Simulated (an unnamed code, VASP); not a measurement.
# Te2Pt (1T PtTe2 monolayer): VASP beside the unnamed code, part 2 of 2

One calculation is typed for both programs; each brings its own data sets. How far apart do they land? Of the first pair: The structure shown is the end of the unnamed-code relaxation below.

VASP 6.6.1 and the unnamed code.

So far: The structure; the unnamed code: relaxation, PBE; VASP: single point, PBE, cell relaxed in part, pair 1; Comparison; VASP: single point, PBE, start cell, pair 2.

### 6. VASP: single point, PBE, start cell, pair 2 (continued)

Level of this step: PBE; plane waves and PAW (Pt, Te) (VASP).

Numbers of over 12 decimals in the logs are rounded to 6 here.

OUTCAR, selected parts (step 6):

```text
  Total        3.2576386      3.2576387     -0.8914360      0.0000000      0.0000000      0.0000000
  in kB       26.3895599     26.3895602     -7.2213673      0.0000000      0.0000000      0.0000000
  external PRESSURE =      15.1859176 kB  Pullay stress =       0.0000000 kB

 POSITION                                       TOTAL-FORCE (eV/Angst)
 -----------------------------------------------------------------------------------
      0.00000      0.00000      8.08000        -0.000000      0.000000     -0.000000
     -0.00000      2.17042      9.66100        -0.000000      0.000000     -0.275648
      1.87964      1.08521      6.49900         0.000000     -0.000000      0.275648
 -----------------------------------------------------------------------------------
    total drift:                               -0.000000     -0.000000      0.000000

  FREE ENERGIE OF THE ION-ELECTRON SYSTEM (eV)
  ---------------------------------------------------
  free  energy   TOTEN  =       -13.0979874903 eV

  energy  without entropy=      -13.0804874360  energy(sigma->0) =      -13.08923746

[... 3 further parts left out ...]
[key lines of the parts left out:]
E-fermi :   0.5782
```

### 7. Side by side

What differs besides the data sets and the points named for the pairs above, as far as they apply: the data sets hold 50 valence electrons in the unnamed code (on its default PAW (the set named soft_2) files) and 22 in VASP; the cutoff is 420 eV in the unnamed code and 400 eV in VASP. Total energies have different zeros and are not compared.

Forces (eV/Å; atoms numbered as in POSCAR):

```csv
atom,"unnamed code x, y, z","VASP x, y, z"
Pt1,"0.000, 0.000, 0.000","0.000, 0.000, 0.000"
Te2,"0.000, 0.000, -0.253","0.000, 0.000, -0.276"
Te3,"0.000, 0.000, 0.253","0.000, 0.000, 0.276"
```

The forces differ by 11 meV/Å r.m.s., which is 8.2 % of the r.m.s. force of 0.130 eV/Å (both taken over all components). Where the cell holds vacuum, a pressure given here is an average over it and none of the material.

### 8. The unnamed code: relaxation, PBE

This run makes the geometry at which the two programs are then compared.

The structure compared here is the end of the unnamed-code relaxation.

This is the run of step 5 again, met here at its other cell.

### 9. VASP: single point, PBE, cell relaxed in part, pair 3

The same cell, functional, mesh and smearing now go to VASP, with its own data sets.

Contents of INCAR:

```
SYSTEM = Te2Pt
PREC = Accurate
ENCUT = 500
EDIFF = 1E-06
NELM = 120
ISMEAR = -1
SIGMA = 0.05
LREAL = .FALSE.
ALGO = Normal
GGA = PE
NBANDS = 17
LASPH = .TRUE.
LORBIT = 11
LWAVE = .FALSE.
LCHARG = .FALSE.
ISIF = 2
GGA_COMPAT = .FALSE.
EFERMI = MIDGAP
```

Contents of POSCAR:

```
Te2Pt
1.0
    4.0294582264      0.0000000000      0.0000000000
   -2.0147291132      3.4896131875      0.0000000000
    0.0000000000      0.0000000000     16.1600000000
Pt Te
1 2
Direct
    0.0000000000      0.0000000000      0.5000000000
    0.3333333333      0.6666666667      0.5857990471
    0.6666666667      0.3333333333      0.4142009529
```

Contents of KPOINTS:

```
Automatic mesh
0
Gamma
5 5 1
0 0 0
```

PAW data sets: Pt and Te (PBE family, release 64).

The run is started by

```console
$ mpirun -np 1 vasp_std
```

Log:

```text
[... set-up lines as in an earlier step ...]
 entering main loop
       N       E                     dE             d eps       ncg     rms          rms(c)
DAV:   1     0.138981362001E+03    0.13898E+03   -0.72870E+03   170   0.936E+02
DAV:   2    -0.196952877272E+01   -0.14095E+03   -0.13472E+03   226   0.161E+02
DAV:   3    -0.136888456657E+02   -0.11719E+02   -0.11641E+02   209   0.552E+01
DAV:   4    -0.139491503748E+02   -0.26030E+00   -0.26023E+00   259   0.868E+00
[...]
DAV:  19    -0.134363246228E+02   -0.64288E-05   -0.15060E-07   153   0.206E-03    0.104E-03
DAV:  20    -0.134363266540E+02   -0.20312E-05   -0.11422E-07   160   0.216E-03    0.294E-04
DAV:  21    -0.134363269207E+02   -0.26670E-06   -0.12287E-08   171   0.487E-04
   1 F= -.13436327E+02 E0= -.13436272E+02  d E =-.109895E-03
```

OUTCAR, selected parts (step 9):

```text
  Total       -0.0825907     -0.0825907     -0.0439193      0.0000000      0.0000000      0.0000000
  in kB       -0.5823399     -0.5823399     -0.3096714      0.0000000      0.0000000      0.0000000
  external PRESSURE =      -0.4914504 kB  Pullay stress =       0.0000000 kB

 POSITION                                       TOTAL-FORCE (eV/Angst)
 -----------------------------------------------------------------------------------
      0.00000      0.00000      8.08000         0.000000      0.000000      0.000000
     -0.00000      2.32641      9.46651        -0.000000      0.000000     -0.010432
      2.01473      1.16320      6.69349         0.000000     -0.000000      0.010432
 -----------------------------------------------------------------------------------
    total drift:                                0.000000     -0.000000      0.000000

  FREE ENERGIE OF THE ION-ELECTRON SYSTEM (eV)
  ---------------------------------------------------
  free  energy   TOTEN  =       -13.4363269207 eV

  energy  without entropy=      -13.4362170253  energy(sigma->0) =      -13.43627197

[... 1 part as in an earlier step ...]

[... 2 further parts left out ...]
[key lines of the parts left out:]
E-fermi :  -0.2348
```

### 10. Differences

What differs besides the data sets and the points named for the pairs above, as far as they apply: the data sets hold 50 valence electrons in the unnamed code (on its default PAW (the set named soft_2) files) and 22 in VASP. Total energies have different zeros and are not compared.

Compared:

```csv
quantity,unnamed code,VASP,difference
pressure (GPa),0.02,-0.05,+0.07
gap on the k mesh (eV),0.794,0.783,+0.011
```

The largest component of a force difference here is 20 meV/Å. A gap on the mesh is an upper bound, since the band edges may lie between its points; neither run holds spin-orbit coupling, which can move the band edges of a compound of Pt. Where the cell holds vacuum, a pressure given here is an average over it and none of the material.

### 11. Outcome

| Quantity | Value |
| --- | --- |
| difference in gap on the k mesh (single point, PBE, cell relaxed in part, pair 1) | 0.0064 eV |
| r.m.s. force difference (single point, PBE, cell relaxed in part, pair 1) | 9.5 meV/Å |
| r.m.s. force difference (single point, PBE, start cell, pair 2) | 11 meV/Å |
| difference in gap on the k mesh (single point, PBE, cell relaxed in part, pair 3) | 0.011 eV |
| r.m.s. force difference (single point, PBE, cell relaxed in part, pair 3) | 9.5 meV/Å |

In words: The r.m.s. force difference is 11 meV/Å (single point, PBE, start cell, pair 2), within the 12 meV/Å picked in this series as the mark of a large difference. The data sets hold unlike numbers of valence electrons (50 in the unnamed code and 22 in VASP), so part of the differences may come from the potentials. How closely two codes agree says nothing of how well the functional describes the real material.

[Lines on the potential files, build, host, timing and source positions are cut from VASP's logs without a mark.]

[Logs are printed without paths, hosts, clocks, repeated set-up lines and the standing remarks that a program may print on its own settings, such as how far it seeks lower states.]

[Hosts, paths, dates, database ids (printed as entryN), source tags and the programs' standing remarks are cut or masked in the printed files.]

[VASP runs that did not converge can be left out without a line of their own.]
